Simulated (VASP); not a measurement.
An input for Quantum ESPRESSO's pw.x (written as the equivalent of a VASP run, and not itself run):

```
&CONTROL
  calculation = 'scf'
  pseudo_dir = './pseudo'
  outdir = './out'
  tprnfor = .true.
  tstress = .true.
/
&SYSTEM
  ibrav = 0
  nat = 4
  ntyp = 2
  ecutwfc = 102
  occupations = 'smearing'
  smearing = 'gaussian'
  degauss = 0.003675
  input_dft = 'pbe'
/
&ELECTRONS
  conv_thr = 7.3e-09
  electron_maxstep = 100
/
ATOMIC_SPECIES
  Cd 112.414 Cd.upf
  S 32.060 S.upf
CELL_PARAMETERS angstrom
     2.0980360   -3.6339048    0.0000000
     2.0980360    3.6339048    0.0000000
     0.0000000    0.0000000    6.8148994
ATOMIC_POSITIONS crystal
  Cd   0.6666670  0.3333330  0.5000030
  Cd   0.3608516  0.6391484  0.0000030
  S    0.6666670  0.3333330  0.8769970
  S    0.3333330  0.6666670  0.3769970
K_POINTS automatic
  6 6 4 0 0 0
```

Translate this input to VASP (INCAR, KPOINTS, POSCAR, choice of POTCAR).

Several could match; the one computed here: 
POSCAR:
```
CdS
1
    2.0980360424    -3.6339048429     0.0000000000
    2.0980360424     3.6339048429     0.0000000000
    0.0000000000     0.0000000000     6.8148994377
Cd S
2 2
Direct
  0.6666670000   0.3333330000   0.5000029639
  0.3608516072   0.6391483928   0.0000029639
  0.6666670000   0.3333330000   0.8769970361
  0.3333330000   0.6666670000   0.3769970361
```

KPOINTS:
```
Automatic
0
G
  6 6 4
0 0 0
```

### INCAR
```
# general
SYSTEM   =  CdS
PREC     =  Accurate
ENCUT    =  480
LREAL    =  .False.
LASPH    =  .True.

# electronic loop
EDIFF    =  1E-7
NELM     =  100
ALGO     =  Normal
LMAXMIX  =  4

# smearing
ISMEAR   =  0
SIGMA    =  0.05

# functional
GGA      =  PE

# ions
ISIF     =  2

# output
LWAVE    =  .False.
LCHARG   =  .False.
```

POTCAR, in this order: Cd S (PBE.64 set). Program: vasp_std.

Limits of the translation: the potentials are each code's own (VASP's PAW set, PseudoDojo norm-conserving files in pw.x), so ENCUT and ecutwfc are chosen apart and not converted; conv_thr bounds pw.x's estimated SCF error, while EDIFF bounds the energy change between steps.

The compound is CdS in the wurtzite structure. This cell was strained or had an atom moved on purpose.
